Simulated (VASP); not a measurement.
A convergence study with VASP on Yb (space group Fm-3m): a few settings are varied, all else stays as given below, so the limit is that of these other settings.

```yaml
crystal:
  lattice:
    - [0.00000, 2.75370, 2.75370]
    - [2.75370, 0.00000, 2.75370]
    - [2.75370, 2.75370, 0.00000]
  atoms:
    - { symbol: Yb, position: [0.00000, 0.00000, 0.00000] }
```

Method: PBE GGA, VASP's PBE PAW potentials (set 64) (plane waves; VASP). The last row used: 300 eV cut-off, 19×19×19 Γ-centred mesh, tetrahedra with Blöchl corrections, potentials Yb_2.

The 4f electrons are frozen in the core of the lanthanide potential, so the filled 4f levels are missing from the bands. The full 4f shell of divalent Yb carries no moment.

```tsv
setting	E (eV/atom)	pressure (GPa)	irreducible k-points
4×4×4 mesh	-1.5057	-0.98	8
5×5×5 mesh	-1.4875	-0.75	10
7×7×7 mesh	-1.4592	-0.83	20
8×8×8 mesh	-1.4687	-0.78	29
10×10×10 mesh	___	___	47
13×13×13 mesh	-1.4597	-0.72	84
16×16×16 mesh	___	-0.72	145
19×19×19 mesh	-1.4617	-0.72	220
```

**Question.** What belongs in the gaps?

**Answer.** 
- 16×16×16 mesh, E (eV/atom): -1.4611
- 10×10×10 mesh, E (eV/atom): -1.4591
- 10×10×10 mesh, pressure (GPa): -0.74

Left out are rungs that failed or repeat a setting and relaxations that didn't move; long series are thinned to 24 rows.

The structure is a typed Yb crystal (space group no. 225). The cell was not relaxed at this level.
